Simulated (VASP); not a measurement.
All values below come from PBE GGA, VASP's PBE PAW potentials (set 64) (plane waves; VASP).

Input for VASP

File KPOINTS:
```
Automatic mesh
0
Gamma
1 1 1
0 0 0
```

INCAR:
```
SYSTEM = Ga32As31
PREC = Normal; ENCUT = 400; LREAL = Auto
LASPH = T; ISYM = 0; NELECT = 250.0
EDIFF = 1E-5; NELM = 100; NELMIN = 4
ALGO = Fast; LMAXMIX = 4
ISMEAR = 0; SIGMA = 0.05
GGA = PE
ISPIN = 2; MAGMOM = 63*0.0317; NUPDOWN = 2
IBRION = 2; NSW = 60; ISIF = 2
EDIFFG = -0.03
LWAVE = T; LCHARG = F; LORBIT = 10
```

File POSCAR:
```
Ga32As31
1
   11.5222104212    -0.0000000000    -0.0000000000
   -0.0000000000    11.5222104212     0.0000000000
    0.0000000000     0.0000000000    11.5222104212
Ga As
32 31
Direct
  0.5000000000   0.0000000000   0.0000000000
  0.7500000000   0.2500000000   0.0000000000
  0.7500000000   0.0000000000   0.2500000000
  0.0000000000   0.0000000000   0.0000000000
  0.2500000000   0.2500000000   0.0000000000
  0.5000000000   0.5000000000   0.0000000000
  0.7500000000   0.7500000000   0.0000000000
  0.2500000000   0.0000000000   0.2500000000
  0.4978500000   0.2461890000   0.2537800000
  0.7504130000   0.5041350000   0.2535160000
  0.5000000000   0.0000000000   0.5000000000
  0.7539450000   0.2542710000   0.4982430000
  0.7500000000   0.0000000000   0.7500000000
  0.0000000000   0.5000000000   0.0000000000
  0.2500000000   0.7500000000   0.0000000000
  0.0000000000   0.2500000000   0.2500000000
  0.2500000000   0.5000000000   0.2500000000
  0.5000000000   0.7500000000   0.2500000000
  0.0000000000   0.0000000000   0.5000000000
  0.2500000000   0.2500000000   0.5000000000
  0.5010740000   0.5041450000   0.5014650000
  0.7500000000   0.7500000000   0.5000000000
  0.2500000000   0.0000000000   0.7500000000
  0.5000000000   0.2500000000   0.7500000000
  0.7500000000   0.5000000000   0.7500000000
  0.0000000000   0.7500000000   0.2500000000
  0.0000000000   0.5000000000   0.5000000000
  0.2500000000   0.7500000000   0.5000000000
  0.0000000000   0.2500000000   0.7500000000
  0.2500000000   0.5000000000   0.7500000000
  0.5000000000   0.7500000000   0.7500000000
  0.0000000000   0.7500000000   0.7500000000
  0.6250000000   0.1250000000   0.1250000000
  0.8750000000   0.3750000000   0.1250000000
  0.8750000000   0.1250000000   0.3750000000
  0.1250000000   0.1250000000   0.1250000000
  0.3750000000   0.3750000000   0.1250000000
  0.6250000000   0.6250000000   0.1250000000
  0.8750000000   0.8750000000   0.1250000000
  0.3750000000   0.1250000000   0.3750000000
  0.8750000000   0.6250000000   0.3750000000
  0.6250000000   0.1250000000   0.6250000000
  0.8750000000   0.3750000000   0.6250000000
  0.8750000000   0.1250000000   0.8750000000
  0.1250000000   0.6250000000   0.1250000000
  0.3750000000   0.8750000000   0.1250000000
  0.1250000000   0.3750000000   0.3750000000
  0.3750000000   0.6250000000   0.3750000000
  0.6250000000   0.8750000000   0.3750000000
  0.1250000000   0.1250000000   0.6250000000
  0.3750000000   0.3750000000   0.6250000000
  0.6250000000   0.6250000000   0.6250000000
  0.8750000000   0.8750000000   0.6250000000
  0.3750000000   0.1250000000   0.8750000000
  0.6250000000   0.3750000000   0.8750000000
  0.8750000000   0.6250000000   0.8750000000
  0.1250000000   0.8750000000   0.3750000000
  0.1250000000   0.6250000000   0.6250000000
  0.3750000000   0.8750000000   0.6250000000
  0.1250000000   0.3750000000   0.8750000000
  0.3750000000   0.6250000000   0.8750000000
  0.6250000000   0.8750000000   0.8750000000
  0.1250000000   0.8750000000   0.8750000000
```

POTCAR, in this order: Ga As (PBE.64 set). Program: vasp_gam.

What VASP printed:

### OSZICAR
```
       N       E                     dE             d eps       ncg     rms          rms(c)
DAV:   1     0.150472422598E+04    0.15047E+04   -0.89630E+04   632   0.111E+03
DAV:   2    -0.647185258028E+02   -0.15694E+04   -0.15065E+04   810   0.201E+02
DAV:   3    -0.253589033297E+03   -0.18887E+03   -0.18406E+03   760   0.710E+01
DAV:   4    -0.260281482336E+03   -0.66924E+01   -0.66300E+01   736   0.139E+01
DAV:   5    -0.260475531691E+03   -0.19405E+00   -0.19316E+00   824   0.218E+00    0.204E+01
RMM:   6    -0.255681777631E+03    0.47938E+01   -0.70943E+00   632   0.365E+00    0.119E+01
RMM:   7    -0.255038486610E+03    0.64329E+00   -0.99679E+00   633   0.419E+00    0.295E+00
RMM:   8    -0.254897768869E+03    0.14072E+00   -0.78573E-01   632   0.181E+00    0.165E+00
RMM:   9    -0.254915278774E+03   -0.17510E-01   -0.27649E-01   635   0.842E-01    0.479E-01
RMM:  10    -0.254905792896E+03    0.94859E-02   -0.53532E-02   639   0.377E-01    0.205E-01
RMM:  11    -0.254907962408E+03   -0.21695E-02   -0.68395E-03   639   0.165E-01    0.934E-02
RMM:  12    -0.254909013088E+03   -0.10507E-02   -0.30250E-03   642   0.101E-01    0.583E-02
RMM:  13    -0.254909016450E+03   -0.33615E-05   -0.53837E-04   666   0.390E-02    0.266E-02
RMM:  14    -0.254909037362E+03   -0.20912E-04   -0.21987E-04   651   0.228E-02    0.956E-03
RMM:  15    -0.254909047057E+03   -0.96949E-05   -0.44887E-05   473   0.107E-02
   1 F= -.25490905E+03 E0= -.25488991E+03  d E =-.254909E+03  mag=     2.0000
       N       E                     dE             d eps       ncg     rms          rms(c)
DAV:   1    -0.254992288325E+03   -0.83251E-01   -0.20961E+00   696   0.268E+00    0.561E-01
RMM:   2    -0.255005205656E+03   -0.12917E-01   -0.16627E-01   632   0.722E-01    0.178E-01
RMM:   3    -0.255007179091E+03   -0.19734E-02   -0.23317E-02   654   0.278E-01    0.100E-01
RMM:   4    -0.255007274622E+03   -0.95531E-04   -0.37660E-03   650   0.110E-01    0.432E-02
RMM:   5    -0.255007354787E+03   -0.80165E-04   -0.88431E-04   699   0.505E-02    0.236E-02
RMM:   6    -0.255007368095E+03   -0.13308E-04   -0.13886E-04   626   0.204E-02    0.153E-02
RMM:   7    -0.255007371814E+03   -0.37194E-05   -0.31061E-05   418   0.102E-02
   2 F= -.25500737E+03 E0= -.25498810E+03  d E =-.983248E-01  mag=     2.0000
       N       E                     dE             d eps       ncg     rms          rms(c)
DAV:   1    -0.255014874724E+03   -0.75066E-02   -0.40655E-01   696   0.119E+00    0.247E-01
RMM:   2    -0.255017376487E+03   -0.25018E-02   -0.32222E-02   632   0.317E-01    0.782E-02
RMM:   3    -0.255017764944E+03   -0.38846E-03   -0.45547E-03   657   0.123E-01    0.438E-02
RMM:   4    -0.255017782314E+03   -0.17369E-04   -0.70153E-04   646   0.483E-02    0.188E-02
RMM:   5    -0.255017797946E+03   -0.15632E-04   -0.16569E-04   660   0.223E-02    0.101E-02
RMM:   6    -0.255017800737E+03   -0.27908E-05   -0.26921E-05   421   0.924E-03
   3 F= -.25501780E+03 E0= -.25499853E+03  d E =-.108754E+00  mag=     2.0000
       N       E                     dE             d eps       ncg     rms          rms(c)
DAV:   1    -0.255026553280E+03   -0.87553E-02   -0.14702E-01   688   0.732E-01    0.154E-01
RMM:   2    -0.255027250785E+03   -0.69750E-03   -0.10630E-02   632   0.188E-01    0.515E-02
RMM:   3    -0.255027359077E+03   -0.10829E-03   -0.15720E-03   646   0.756E-02    0.295E-02
RMM:   4    -0.255027360615E+03   -0.15382E-05   -0.26853E-04   638   0.304E-02    0.117E-02
RMM:   5    -0.255027367789E+03   -0.71739E-05   -0.70112E-05   555   0.146E-02
   4 F= -.25502737E+03 E0= -.25500810E+03  d E =-.956705E-02  mag=     2.0000
       N       E                     dE             d eps       ncg     rms          rms(c)
DAV:   1    -0.255029853694E+03   -0.24931E-02   -0.12749E-01   672   0.681E-01    0.143E-01
RMM:   2    -0.255030481411E+03   -0.62772E-03   -0.93317E-03   632   0.177E-01    0.484E-02
RMM:   3    -0.255030584887E+03   -0.10348E-03   -0.14092E-03   650   0.712E-02    0.285E-02
RMM:   4    -0.255030586679E+03   -0.17922E-05   -0.23435E-04   638   0.287E-02    0.106E-02
RMM:   5    -0.255030593457E+03   -0.67779E-05   -0.62241E-05   521   0.138E-02
   5 F= -.25503059E+03 E0= -.25501134E+03  d E =-.127927E-01  mag=     2.0000
       N       E                     dE             d eps       ncg     rms          rms(c)
DAV:   1    -0.255032653641E+03   -0.20670E-02   -0.40943E-02   720   0.375E-01    0.713E-02
RMM:   2    -0.255032861930E+03   -0.20829E-03   -0.26260E-03   632   0.932E-02    0.239E-02
RMM:   3    -0.255032898771E+03   -0.36842E-04   -0.40698E-04   666   0.373E-02    0.149E-02
RMM:   4    -0.255032901989E+03   -0.32175E-05   -0.57586E-05   527   0.144E-02
   6 F= -.25503290E+03 E0= -.25501364E+03  d E =-.230853E-02  mag=     2.0000
       N       E                     dE             d eps       ncg     rms          rms(c)
DAV:   1    -0.255033617575E+03   -0.71880E-03   -0.99386E-02   644   0.584E-01    0.111E-01
RMM:   2    -0.255034129300E+03   -0.51172E-03   -0.64411E-03   632   0.146E-01    0.376E-02
RMM:   3    -0.255034221424E+03   -0.92124E-04   -0.10105E-03   662   0.586E-02    0.238E-02
RMM:   4    -0.255034229077E+03   -0.76527E-05   -0.14731E-04   640   0.228E-02    0.112E-02
RMM:   5    -0.255034233696E+03   -0.46191E-05   -0.37035E-05   448   0.110E-02
   7 F= -.25503423E+03 E0= -.25501497E+03  d E =-.364024E-02  mag=     2.0000
       N       E                     dE             d eps       ncg     rms          rms(c)
DAV:   1    -0.255035763466E+03   -0.15344E-02   -0.29037E-02   704   0.311E-01    0.469E-02
RMM:   2    -0.255035882483E+03   -0.11902E-03   -0.13476E-03   632   0.671E-02    0.196E-02
RMM:   3    -0.255035907684E+03   -0.25201E-04   -0.21577E-04   648   0.275E-02    0.130E-02
RMM:   4    -0.255035911875E+03   -0.41904E-05   -0.31581E-05   435   0.108E-02
   8 F= -.25503591E+03 E0= -.25501665E+03  d E =-.167818E-02  mag=     2.0000
       N       E                     dE             d eps       ncg     rms          rms(c)
DAV:   1    -0.255036933970E+03   -0.10263E-02   -0.26048E-01   632   0.931E-01    0.140E-01
RMM:   2    -0.255037964216E+03   -0.10302E-02   -0.12008E-02   632   0.200E-01    0.580E-02
RMM:   3    -0.255038172774E+03   -0.20856E-03   -0.19285E-03   665   0.820E-02    0.385E-02
RMM:   4    -0.255038198021E+03   -0.25247E-04   -0.27535E-04   642   0.318E-02    0.179E-02
RMM:   5    -0.255038209562E+03   -0.11540E-04   -0.69749E-05   539   0.154E-02    0.747E-03
RMM:   6    -0.255038210905E+03   -0.13432E-05   -0.13175E-05   399   0.660E-03
   9 F= -.25503821E+03 E0= -.25501899E+03  d E =-.397721E-02  mag=     2.0000
       N       E                     dE             d eps       ncg     rms          rms(c)
DAV:   1    -0.255039109372E+03   -0.89981E-03   -0.28425E-02   720   0.315E-01    0.632E-02
RMM:   2    -0.255039268749E+03   -0.15938E-03   -0.18883E-03   632   0.798E-02    0.217E-02
RMM:   3    -0.255039297724E+03   -0.28975E-04   -0.28002E-04   668   0.314E-02    0.126E-02
RMM:   4    -0.255039299892E+03   -0.21673E-05   -0.37156E-05   455   0.118E-02
  10 F= -.25503930E+03 E0= -.25502008E+03  d E =-.108899E-02  mag=     2.0000
```

File OUTCAR:
```
------------------------ aborting loop because EDIFF is reached ----------------------------------------
  FORCE on cell =-STRESS in cart. coord.  units (eV):
  Direction    XX          YY          ZZ          XY          YZ          ZX
  --------------------------------------------------------------------------------------
  Total        1.8873318      1.8583396      1.9498645      0.2589932      0.1990302      0.1286556
  in kB        1.9767486      1.9463828      2.0422439      0.2712636      0.2084597      0.1347510
  external PRESSURE =       1.9884584 kB  Pullay stress =       0.0000000 kB
  volume of cell :     1529.70
      direct lattice vectors                 reciprocal lattice vectors
    11.522210421  0.000000000  0.000000000     0.086788903  0.000000000  0.000000000
     0.000000000 11.522210421  0.000000000     0.000000000  0.086788903  0.000000000
     0.000000000  0.000000000 11.522210421     0.000000000  0.000000000  0.086788903
  FREE ENERGIE OF THE ION-ELECTRON SYSTEM (eV)
  ---------------------------------------------------
  free  energy   TOTEN  =      -255.0392998917 eV

  energy  without entropy=     -255.0008555097  energy(sigma->0) =     -255.02007770

 total charge

# of ion       s       p       d       tot
------------------------------------------
    1        1.080   1.114   0.121   2.315
    2        1.079   1.130   0.123   2.332
    3        1.078   1.128   0.123   2.330
    4        1.078   1.123   0.123   2.324
    5        1.080   1.114   0.121   2.315
    6        1.078   1.129   0.123   2.331
    7        1.080   1.113   0.121   2.313
    8        1.080   1.113   0.121   2.314
    9        1.122   0.970   0.094   2.185
   10        1.122   0.966   0.093   2.181
   11        1.078   1.128   0.123   2.330
   12        1.122   0.963   0.093   2.178
   13        1.080   1.113   0.121   2.314
   14        1.080   1.115   0.121   2.316
   15        1.078   1.124   0.123   2.324
   16        1.078   1.129   0.123   2.330
   17        1.079   1.128   0.123   2.330
   18        1.078   1.127   0.123   2.328
   19        1.080   1.113   0.121   2.314
   20        1.079   1.128   0.123   2.329
   21        1.122   0.969   0.093   2.184
   22        1.079   1.127   0.123   2.328
   23        1.078   1.124   0.123   2.324
   24        1.078   1.130   0.123   2.331
   25        1.078   1.128   0.123   2.330
   26        1.080   1.114   0.121   2.314
   27        1.078   1.128   0.123   2.329
   28        1.080   1.113   0.121   2.314
   29        1.080   1.113   0.121   2.314
   30        1.080   1.114   0.121   2.315
   31        1.080   1.114   0.121   2.314
   32        1.078   1.123   0.122   2.323
   33        1.215   1.563   0.024   2.802
   34        1.215   1.563   0.025   2.803
   35        1.215   1.562   0.025   2.802
   36        1.211   1.577   0.024   2.812
   37        1.215   1.562   0.025   2.802
   38        1.215   1.562   0.024   2.801
   39        1.211   1.577   0.024   2.812
   40        1.215   1.562   0.024   2.801
   41        1.215   1.562   0.024   2.801
   42        1.215   1.562   0.025   2.802
   43        1.215   1.561   0.024   2.801
   44        1.211   1.577   0.024   2.812
   45        1.211   1.577   0.024   2.812
   46        1.211   1.576   0.024   2.811
   47        1.217   1.576   0.024   2.817
   48        1.215   1.562   0.024   2.802
   49        1.217   1.576   0.024   2.816
   50        1.211   1.577   0.024   2.812
   51        1.215   1.563   0.024   2.802
   52        1.215   1.562   0.024   2.801
   53        1.211   1.576   0.024   2.811
   54        1.211   1.577   0.024   2.812
   55        1.217   1.577   0.024   2.818
   56        1.211   1.576   0.024   2.811
   57        1.225   1.546   0.023   2.795
   58        1.211   1.576   0.024   2.811
   59        1.211   1.577   0.024   2.812
   60        1.225   1.547   0.023   2.795
   61        1.211   1.577   0.024   2.812
   62        1.225   1.547   0.023   2.795
   63        1.216   1.577   0.024   2.817
--------------------------------------------------
tot         72.357  83.877   4.537 160.771

 magnetization (x)

# of ion       s       p       d       tot
------------------------------------------
    1        0.001   0.003   0.002   0.007
    2        0.024   0.007   0.002   0.033
    3        0.023   0.007   0.002   0.033
    4        0.016   0.003   0.002   0.022
    5        0.001   0.003   0.002   0.007
    6        0.023   0.007   0.002   0.033
    7        0.001   0.003   0.002   0.006
    8        0.001   0.003   0.002   0.007
    9        0.003   0.019   0.001   0.023
   10        0.003   0.020   0.001   0.024
   11        0.023   0.007   0.002   0.033
   12        0.003   0.020   0.001   0.024
   13        0.001   0.003   0.002   0.006
   14        0.001   0.003   0.002   0.006
   15        0.016   0.003   0.002   0.022
   16        0.023   0.007   0.002   0.033
   17        0.024   0.007   0.002   0.033
   18        0.023   0.007   0.002   0.033
...
```
(Selected blocks of OUTCAR.)

**CONTCAR**
```
Ga32As31
   1.00000000000000
    11.5222104212000005    0.0000000000000000    0.0000000000000000
     0.0000000000000000   11.5222104212000005    0.0000000000000000
     0.0000000000000000    0.0000000000000000   11.5222104212000005
  Ga              As
    32    31
Direct
     0.4987907884135483    0.0005814590570562    0.0002813553901383
     0.7497028665720943    0.2506789151968807    0.9992402392386013
     0.7500819363694586    0.9987188900601542    0.2503810965419374
     0.0003611441632841    0.9997012570091355    0.9994562716969718
     0.2507966466101727    0.2488013801931165    0.0003624839159196
     0.5004912045517421    0.4996406869944255    0.9990800696298113
     0.7512905435414783    0.7497730551451145    0.0004716603469228
     0.2502897378195282    0.0005228041052729    0.2487540775389576
     0.4964144202992647    0.2460979621133897    0.2464323607553491
     0.7532541628655340    0.5033759953582836    0.2473021158893201
     0.5004683174531477    0.9990554145976415    0.5004905694159100
     0.7530246388783611    0.2480995945153934    0.5018868069277810
     0.7511672310923455    0.0013039827384429    0.7495516016488702
     0.9995581748984007    0.5011626756054235    0.0007622450852456
     0.2495374370976050    0.7502835998870064    0.9995242546817201
     0.0013562485548900    0.2501525803660654    0.2500308843938519
     0.2486851218248180    0.4998125609709758    0.2503447218550881
     0.5001336905188060    0.7515712759004806    0.2500892068635072
     0.9996942477025402    0.0007888355962693    0.5014057464418626
     0.2487746468910211    0.2503061543485993    0.5000609833919357
     0.4961372808311346    0.5040666654636098    0.5040228202082533
     0.7501633157313118    0.7516461430928916    0.5002037035739658
     0.2496900580444537    0.9996807870689380    0.7507006960014024
     0.5005928852295289    0.2501679335012534    0.7511422534292254
     0.7500764055969309    0.4998500462503900    0.7512783734700049
     0.9997079608903592    0.7495736968727529    0.2486161894365075
     0.0013977229042081    0.5001924351102599    0.5003592914730478
     0.2505976078528707    0.7499671031828874    0.5013984238188263
     0.9995097838124011    0.2486511249704435    0.7499816056003867
     0.2505077610217944    0.5013063470959322    0.7500428698957344
     0.4986070359268313    0.7496187700243250    0.7501583976145320
     0.0004625732610446    0.7505376993370846    0.7506552697842450
     0.6262619991144921    0.1254496440314100    0.1256174415260970
     0.8743649899780298    0.3740761957613756    0.1258617489198008
     0.8745812501462722    0.1256842848537404    0.3737284225620534
     0.1251948553427892    0.1249850497912084    0.1246654435013924
     0.3756721502023570    0.3760840452010468    0.1257367488476213
     0.6239243602093376    0.6244491819304783    0.1257288754785933
     0.8751706218712209    0.8749428369452807    0.1248803803235729
     0.3755611260154231    0.1254811949979816    0.3763835957142405
     0.8746072835259155    0.6246494472499465    0.3763672887557911
     0.6243700836773839    0.1262933860966280    0.6239336765542801
     0.8745800055031600    0.3761008964565763    0.6244744875137791
     0.8748309169507100    0.1251869954872117    0.8752537400490320
     0.1249618749390868    0.6249915408119541    0.1248944730748348
     0.3747947863335266    0.8752448249574081    0.1246978453153824
     0.1248857820662898    0.3750155554917526    0.3751194648561774
     0.3754915255476757    0.6246195698868318    0.3737400673961219
     0.6249615722581421    0.8751235562094390    0.3751639765096463
     0.1249676004873618    0.1250109317894149    0.6253178400393267
     0.3755588966704336    0.3738813743302292    0.6246718016611583
     0.6262056337029039    0.6246579004028252    0.6246748637631825
     0.8751634756046429    0.8755238099018783    0.6253699678874193
     0.3751401175417831    0.1250472165264838    0.8749366635134732
     0.6250761745613930    0.3750021116225190    0.8749747571304557
     0.8751464661602608    0.6250368015442022    0.8752489343096612
     0.1249017241070383    0.8750960705381721    0.3750032497038258
     0.1253836583528138    0.6252575473323607    0.6253233019237950
     0.3750600493724834    0.8750243298282459    0.6253499518219110
     0.1249959840911022    0.3749736814439625    0.8751839013398172
     0.3750290060447045    0.6248633649639482    0.8752477781172074
     0.6250897865084297    0.8752694437306674    0.8749310393836307
     0.1250246458919324    0.8750293781549285    0.8750536265508874
```

The cell is charged, with a uniform compensating background. The supercell is sampled at Γ alone, which is coarse: total energies, pressure and levels can be off, energies of defects by several tenths of an eV.

The cell is a supercell with a defect, built from GaAs (zinc blende): vac_As, charge +1. The total moment is held at 2 μB (NUPDOWN = 2), a triplet. With its even number of electrons the cell can also be a singlet, the state expected to be lowest for this charge, so the energy and relaxed positions here are those of the imposed triplet, not of the ground state.
